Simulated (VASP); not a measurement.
Wanted: the native input for a VASP 6.6.1 run.

```
Task                   : single point
Functional             : PBE
Potentials or basis    : VASP PAW PBE potentials, release 64 (Be, Zn, Se)
Cutoff                 : 520 eV
k mesh                 : 8 × 8 × 8
Occupations            : fermi-dirac, width 0.02 eV
Spin                   : no spin polarisation
Dipole correction      : no
Further INCAR settings : ALGO = Fast; EDIFF = 1e-07; NBANDS = 21
```

The structure of BeZnSe2 lies in POSCAR:

```
BeZnSe2
1.0
    2.0097240080      1.1603146970      6.5918939093
   -2.0097240080      1.1603146970      6.5918939093
    0.0000000000     -2.3206293940      6.5918939093
Be Zn Se
1 1 2
Direct
    0.9985970370     -0.0014029630     -0.0014029630
    0.4999912169      0.4999912169      0.4999912169
    0.3701055476      0.3701055476      0.3701055476
    0.8813061986      0.8813061986      0.8813061986
```

The cell was built by a generator and needn't be a form met in nature.

The cell isn't the ideal one: hydrostatic strain +4.9%.

The input as run:

INCAR

```
SYSTEM = BeZnSe2
ALGO = Fast ; EDIFF = 1E-7
ENCUT = 520 ; GGA = PE
ISIF = 2 ; ISMEAR = -1
LASPH = .True. ; LCHARG = .False.
LREAL = .False. ; LWAVE = .False.
NBANDS = 21 ; NELM = 100
PREC = Accurate ; SIGMA = 0.02
```

KPOINTS

```
k-points
0
Gamma
  8 8 8
  0 0 0
```

Potentials or basis: VASP PAW PBE potentials, release 64 (Be, Zn, Se).

The run is started by

```console
$ cat potpaw_PBE.64/Be/POTCAR potpaw_PBE.64/Zn/POTCAR potpaw_PBE.64/Se/POTCAR > POTCAR
$ mpirun -np 1 vasp_std > vasp.out
```

Results of the run:

```
Pressure               : -5.9 GPa
Largest force          : 0.135 eV/Å
Band gap on the k mesh : 1.65 eV, direct
```

Run time: 4.2 min on 1 thread of Intel(R) Xeon(R) 6975P-C (Granite Rapids), on a shared host, peak memory 0.47 GiB.
